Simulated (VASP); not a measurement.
These are vdW-DF2, VASP's PBE PAW potentials (set 64) (plane waves; VASP) values and carry that method's errors.

VASP input:

POSCAR:
```
Au
1.0
  0.0000000000   2.1686950049   2.1686950049
  2.1686950049   0.0000000000   2.1686950049
  2.1686950049   2.1686950049   0.0000000000
Au
1
Cartesian
  0.0000000000   0.0000000000   0.0000000000
```

INCAR:
```
# general
SYSTEM   = Au
PREC     = Accurate
ENCUT    = 520
LREAL    = .FALSE.
LASPH    = .TRUE.
ICHARG   = 11

# electronic loop
EDIFF    = 1E-7
NELM     = 100
ALGO     = Normal
LMAXMIX  = 6

# smearing
ISMEAR   = 0
SIGMA    = 0.05

# functional
GGA      = ML
LUSE_VDW = .TRUE.
AGGAC    = 0.0
ZAB_VDW  = -1.8867

# output
LWAVE    = .FALSE.
LCHARG   = .FALSE.
LORBIT   = 11
```

KPOINTS:
```
k-points along high-symmetry lines
15
Line-mode
Reciprocal
  0.000000   0.000000   0.000000 ! GAMMA
  0.500000   0.000000   0.500000 ! X

  0.500000   0.000000   0.500000 ! X
  0.625000   0.250000   0.625000 ! U

  0.375000   0.375000   0.750000 ! K
  0.000000   0.000000   0.000000 ! GAMMA

  0.000000   0.000000   0.000000 ! GAMMA
  0.500000   0.500000   0.500000 ! L

  0.500000   0.500000   0.500000 ! L
  0.500000   0.250000   0.750000 ! W

  0.500000   0.250000   0.750000 ! W
  0.500000   0.000000   0.500000 ! X
```

POTCAR, in this order: Au (PBE.64 set). Program: vasp_std. Read from the step before: CHGCAR.

Output of the run:

OUTCAR:
```
 ion  position               nearest neighbor table
   1  0.000  0.000  0.000-
  LATTYP: Found a face centered cubic cell.
 ALAT       =     4.3373900098
 Subroutine PRICEL returns:
 Original cell was already a primitive cell.
 Subroutine GETGRP returns: Found 48 space group operations
The static configuration has the point symmetry O_h .
The dynamic configuration has the point symmetry O_h .
 Subroutine INISYM returns: Found 48 space group operations
   k-points           NKPTS =     90   k-points in BZ     NKDIM =     90   number of bands    NBANDS=      9
   number of dos      NEDOS =    301   number of ions     NIONS =      1
   total plane-waves  NPLWV =  13824
   dimension x,y,z NGX =    24 NGY =   24 NGZ =   24
   dimension x,y,z NGXF=    48 NGYF=   48 NGZF=   48
   ions per type =               1
   PREC   = accura    normal or accurate (medium, high low for compatibility)
   ISTART =      0    job   : 0-new  1-cont  2-samecut
   ICHARG =     11    charge: 1-file 2-atom 10-const
   ISPIN  =      1    spin polarized calculation?
   LNONCOLLINEAR =      F non collinear calculations
   LSORBIT =      F    spin-orbit coupling
   INIWAV =      1    electr: 0-lowe 1-rand  2-diag
   ENCUT  =  520.0 eV  38.22 Ry    6.18 a.u.   5.70  5.70  5.70*2*pi/ulx,y,z
   NELM   =    100;   NELMIN=  2; NELMDL= -5     # of ELM steps
...
```

### OSZICAR
```
       N       E                     dE             d eps       ncg     rms          rms(c)
DAV:   1     0.473719719770E+02    0.47372E+02   -0.57560E+03  1780   0.106E+03
DAV:   2     0.739574778665E-01   -0.47298E+02   -0.42846E+02  1699   0.193E+02
DAV:   3    -0.343044429757E+00   -0.41700E+00   -0.41658E+00  2016   0.188E+01
DAV:   4    -0.344181309481E+00   -0.11369E-02   -0.11369E-02  1844   0.102E+00
DAV:   5    -0.344191235283E+00   -0.99258E-05   -0.99250E-05  1944   0.917E-02
DAV:   6    -0.344191364464E+00   -0.12918E-06   -0.12931E-06  1837   0.993E-03
DAV:   7    -0.344191366312E+00   -0.18480E-08   -0.16453E-08  1759   0.117E-03
   1 F= -.34419137E+00 E0= -.34406423E+00  d E =-.254268E-03
```

### OUTCAR
```
 val. band max:        8.1301186794   @ k =   0.4643   0.0000   0.4643

 cond. band min:       8.2251114320   @ k =   0.5000   0.4286   0.5714



 k-point     1 :       0.0000    0.0000    0.0000
  band No.  band energies     occupation
      1      -1.0189      2.00000
      2       3.1323      2.00000
      3       3.1323      2.00000
      4       3.1323      2.00000
      5       4.2152      2.00000
      6       4.2152      2.00000
      7      22.0114      0.00000
      8      24.6035      0.00000
      9      24.6035      0.00000

 k-point     2 :       0.0357    0.0000    0.0357
  band No.  band energies     occupation
      1      -0.9681      2.00000
      2       3.1109      2.00000
      3       3.1525      2.00000
      4       3.1525      2.00000
      5       4.1924      2.00000
      6       4.2251      2.00000
      7      22.0569      0.00000
      8      24.4353      0.00000
      9      24.5194      0.00000

 k-point     3 :       0.0714    0.0000    0.0714
  band No.  band energies     occupation
      1      -0.8166      2.00000
      2       3.0483      2.00000
      3       3.2129      2.00000
      4       3.2129      2.00000
      5       4.1262      2.00000
      6       4.2541      2.00000
      7      22.1898      0.00000
      8      24.0314      0.00000
      9      24.2503      0.00000

 k-point     4 :       0.1071    0.0000    0.1071
  band No.  band energies     occupation
      1      -0.5683      2.00000
      2       2.9491      2.00000
      3       3.3124      2.00000
      4       3.3124      2.00000
      5       4.0236      2.00000
      6       4.3013      2.00000
      7      22.4002      0.00000
      8      23.5636      0.00000
      9      23.7687      0.00000

 k-point     5 :       0.1429    0.0000    0.1429
  band No.  band energies     occupation
      1      -0.2307      2.00000
      2       2.8202      2.00000
      3       3.4493      2.00000
      4       3.4493      2.00000
...
```

The density is held fixed in this step, so its total energy and stress have no physical meaning. Unless said otherwise, spin-orbit coupling is left out, though it shifts the bands of the heavy elements here.

The compound is Au in the fcc structure. It is a metal: the "val. band max" and "cond. band min" above are only the highest occupied and lowest empty levels among the sampled k-points, and the space between them is no band gap. It was relaxed first, which changed the volume by +20 %.
